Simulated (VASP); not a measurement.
A convergence study with VASP on WSe₂ (space group no. 194 when undisturbed): a few settings are varied, all else stays as given below, so the limit is that of these other settings. One atom is moved off its site, so that forces are finite.

```
WSe2
1.0
    1.64820    -2.85477     0.00000
    1.64820     2.85477     0.00000
    0.00000     0.00000    13.02480
W Se
2 4
Direct
  0.33333   0.66667   0.25384
  0.66667   0.33333   0.75000
  0.33333   0.66667   0.87900
  0.66667   0.33333   0.37900
  0.66667   0.33333   0.12100
  0.33333   0.66667   0.62100
```

Level of theory: PBEsol GGA, VASP's PBE PAW potentials (set 64) (plane waves; VASP). The last row used: 300 eV cut-off, 9×9×2 Γ-centred mesh, Fermi-Dirac smearing of 0.050 eV, potentials W_sv Se.

Unless said otherwise, spin-orbit coupling is left out, though it shifts the bands of the heavy elements here.

```csv
setting,pressure (GPa),irreducible k-points
NBANDS = 26,-2.12,24
NBANDS = 27,-2.13,24
NBANDS = 28,-2.13,24
NBANDS = 29,-2.13,24
NBANDS = 30,-2.13,24
NBANDS = 32,-2.13,24
NBANDS = 36,-2.12,24
NBANDS = 42,-2.12,24
NBANDS = 58,-2.11,24
```

 

VASP warned of too few bands at NBANDS = 26.

Left out are rungs that failed or repeat a setting and relaxations that didn't move; long series are thinned to 24 rows.

The structure is a typed WSe2 crystal (space group no. 194). The cell was not relaxed at this level, it is distorted from the ideal structure. At NBANDS = 26 every band is filled, hence the warning, but in this semiconductor the empty bands hardly matter to the pressure: the small changes between rows are numerical scatter.
